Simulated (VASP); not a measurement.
Consider the following.

```
CELL_PARAMETERS angstrom
      2.88913     0.00000     0.00000
      0.00000     2.88913     0.00000
      0.00000     0.00000     2.88913
ATOMIC_POSITIONS crystal
  Zn 0.50000 0.50000 0.50000
  Ni 0.00000 0.00000 0.00000
```

All values below come from PBE GGA, VASP's PBE PAW potentials (set 64) (plane waves; VASP). Numerical set-up: LASPH = .FALSE., 400 eV cut-off, 11×11×11 Γ-centred mesh, first-order Methfessel-Paxton smearing of 0.10 eV, potentials Zn Ni.

Task: Estimate the energy per atom (σ→0).

Result: 
```
Item                            Value
---------------------  --------------
energy per atom (σ→0)  -3.528 eV/atom
```

Total energies compare only between runs with the same potentials, cut-off and functional.

The structure comes from a computed database's ZnNi entry (Pm-3m); how it stands against other phases isn't given here. The cell was not relaxed at this level. The run is one of a series of settings (LASPH = .FALSE. against the base run), some of them coarse on purpose. The run is not spin-polarised, so no magnetic state was tried.
